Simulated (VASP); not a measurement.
Calculation: PBEsol GGA with spin-orbit coupling, VASP's PBE PAW potentials (set 64) (plane waves; VASP). All moments start at zero, so this is a non-magnetic state; magnetic order wasn't tried.

Input for VASP

**KPOINTS_OPT**
```
k-points along high-symmetry lines
8
Line-mode
Reciprocal
  0.000000   0.000000   0.000000 ! GAMMA
  0.000000   0.500000   0.000000 ! X

  0.000000   0.500000   0.000000 ! X
  0.500000   0.500000   0.000000 ! M

  0.500000   0.500000   0.000000 ! M
  0.000000   0.000000   0.000000 ! GAMMA

  0.000000   0.000000   0.000000 ! GAMMA
  0.500000   0.500000   0.500000 ! R

  0.500000   0.500000   0.500000 ! R
  0.000000   0.500000   0.000000 ! X

  0.500000   0.500000   0.500000 ! R
  0.500000   0.500000   0.000000 ! M
```

**INCAR**
```
# general
SYSTEM     = Mn3PtN
PREC       = Accurate
ENCUT      = 520
LREAL      = .FALSE.
LASPH      = .TRUE.

# electronic loop
EDIFF      = 1E-6
NELM       = 100
ALGO       = Normal
LMAXMIX    = 6

# smearing
ISMEAR     = 0
SIGMA      = 0.05

# functional
GGA        = PS
GGA_COMPAT = .FALSE.

# spin
MAGMOM     = 0 0 0 0 0 0 0 0 0 0 0 0 0 0 0
LSORBIT    = .TRUE.

# output
LWAVE      = .FALSE.
LCHARG     = .FALSE.
```

File POSCAR:
```
Mn3PtN
1
    3.7320784900     0.0000000000     0.0000000000
    0.0000000000     3.7320784900     0.0000000000
    0.0000000000     0.0000000000     3.7320784900
Mn Pt N
3 1 1
Direct
  0.0000000000   0.5000000000   0.5000000000
  0.5000000000   0.0000000000   0.5000000000
  0.5000000000   0.5000000000   0.0000000000
  0.0000000000   0.0000000000   0.0000000000
  0.5000000000   0.5000000000   0.5000000000
```

### KPOINTS
```
Automatic mesh
0
Gamma
8 8 8
0 0 0
```

POTCAR, in this order: Mn_pv Pt N (PBE.64 set). Program: vasp_ncl.

Q: Estimate the energy per atom (σ→0), band gap (over mesh and band path).

A: 
```json
{
  "energy per atom (σ→0)": "-9.330 eV/atom",
  "band gap (over mesh and band path)": "none (metal, semimetal or under 0.01 eV)"
}
```

**OSZICAR**
```
...
DAV:  14    -0.466547831161E+02    0.13371E-03   -0.63800E-04  5792   0.159E-01    0.483E-02
DAV:  15    -0.466547714504E+02    0.11666E-04   -0.98711E-05  5152   0.630E-02    0.287E-02
DAV:  16    -0.466547643041E+02    0.71463E-05   -0.12976E-05  5176   0.273E-02    0.152E-02
DAV:  17    -0.466547624499E+02    0.18542E-05   -0.16120E-05  5528   0.274E-02    0.406E-03
DAV:  18    -0.466547624154E+02    0.34487E-07   -0.90278E-07  3008   0.931E-03
   1 F= -.46654762E+02 E0= -.46651224E+02  d E =-.707636E-02  mag=     0.0000     0.0000    -0.0000
       N       E                     dE             ncg
       N       E                     dE             ncg
```

The structure comes from a computed database's Mn3PtN entry (Pm-3m); how it stands against other phases isn't given here. It was relaxed first, which changed the volume by -17 %. The cell and energy are those of the non-magnetic state. Manganese antiperovskite nitrides like this one are magnetic, and Mn moments expand the lattice, so neither should be taken for the ground state's.
